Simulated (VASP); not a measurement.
Given:

```xyz
12
Lattice="3.4129 0.0000 0.0000 0.0000 4.8265 0.0000 0.0000 0.0000 25.0742" Properties=species:S:1:pos:R:3 pbc="T T T"
Na     0.0000     0.0000     8.2710
Na     1.7064     2.4133     9.9774
Na     0.0000     0.0000    11.6839
Na     1.7064     2.4133    13.3903
Na     0.0000     0.0000    15.0967
Na     1.7064     2.4133    16.8032
H      1.7064     0.0000     9.9774
H      0.0000     2.4133     8.2710
H      1.7064     0.0000    13.3903
H      0.0000     2.4133    11.6839
H      1.7064     0.0000    16.8032
H      0.0000     2.4133    15.0967
```

Level of theory: PBE GGA, VASP's PBE PAW potentials (set 64) (plane waves; VASP 6.6.1). Run with PREC = Normal, EDIFF = 1E-5, 400 eV cut-off, 6×4×1 Γ-centred mesh, Gaussian smearing of 0.050 eV, potentials Na_pv H.

Task: The ions are relaxed. Which structure does the run end with?

Result: 
```xyz
12
Lattice="3.4129 0.0000 0.0000 0.0000 4.8265 0.0000 0.0000 0.0000 25.0742" Properties=species:S:1:pos:R:3 pbc="T T T"
Na     0.0000     0.0000     8.3787
Na     1.7064     2.4133     9.8708
Na     0.0000     0.0000    11.7050
Na     1.7064     2.4133    13.3692
Na     0.0000     0.0000    15.2034
Na     1.7064     2.4133    16.6955
H      1.7064     0.0000     9.9215
H      0.0000     2.4133     8.3116
H      1.7064     0.0000    13.3913
H      0.0000     2.4133    11.6829
H      1.7064     0.0000    16.7626
H      0.0000     2.4133    15.1527
```

Task: How much energy does the relaxation gain?

Result: The energy (σ→0) changes by -4.8 meV/atom, in 7 ionic steps.

```json
[
 {"step": "1", "E(σ→0) (eV)": "-29.5072", "max force (eV/Å)": "0.239", "pressure (GPa)": "-0.51", "volume (Å³)": "413.03"},
 {"step": "2", "E(σ→0) (eV)": "-29.5178", "max force (eV/Å)": "0.207", "pressure (GPa)": "-0.50", "volume (Å³)": "413.03"},
 {"step": "3", "E(σ→0) (eV)": "-29.5429", "max force (eV/Å)": "0.144", "pressure (GPa)": "-0.44", "volume (Å³)": "413.03"},
 {"step": "4", "E(σ→0) (eV)": "-29.5610", "max force (eV/Å)": "0.057", "pressure (GPa)": "-0.32", "volume (Å³)": "413.03"},
 {"step": "5", "E(σ→0) (eV)": "-29.5611", "max force (eV/Å)": "0.057", "pressure (GPa)": "-0.34", "volume (Å³)": "413.03"},
 {"step": "6", "E(σ→0) (eV)": "-29.5629", "max force (eV/Å)": "0.038", "pressure (GPa)": "-0.33", "volume (Å³)": "413.03"},
 {"step": "7", "E(σ→0) (eV)": "-29.5643", "max force (eV/Å)": "0.021", "pressure (GPa)": "-0.32", "volume (Å³)": "413.03"}
]
```

The cell is a thin slab with vacuum, built from NaH (rock salt): (110) face.
